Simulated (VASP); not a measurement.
Here is the system:

```xyz
6
Lattice="4.9208 0.0000 0.0000 0.0000 4.9208 0.0000 0.0000 0.0000 3.3429" Properties=species:S:1:pos:R:3 pbc="T T T"
Mn     2.4604     2.4604     1.6714
Mn     0.0000     0.0000     0.0000
F      3.4208     3.4208     0.0000
F      1.5000     1.5000     0.0000
F      3.9604     0.9604     1.6714
F      0.9604     3.9604     1.6714
```

Method: PBE GGA, VASP's PBE PAW potentials (set 64) (plane waves; VASP). Run with 400 eV cut-off, 4×4×5 Γ-centred mesh, Fermi-Dirac smearing of 0.050 eV, potentials Mn_pv F.

At this cut-off the stress carries a Pulay error, which pulls relaxed volumes low. The run has a spin-polarised start. Other spin orders were not tried in this run.

Q: Estimate the cell moment, energy per atom (σ→0), pressure, band gap (on the k-mesh) with the smallest direct gap where there is one.

A: 
* **band gap (on the k-mesh)**: 1.17 eV
* **smallest direct gap (on the k-mesh)**: 1.17 eV
* **cell moment**: 10.00 μB
* **energy per atom (σ→0)**: -6.565 eV/atom
* **pressure**: -86.6 kbar

Q: Give the moment on each site (PAW-sphere projection).

A: 
```csv
site,moment (μB)
Mn1,4.60
Mn2,4.60
F3,0.09
F4,0.09
F5,0.09
F6,0.09
```

These values are for the ferromagnetic state; real MnF2 orders antiferromagnetically. Only differences to runs with the same potentials and settings are physical.

The structure comes from a computed database's MnF2 entry; how it stands against other phases isn't given here. The cell was not relaxed at this level.
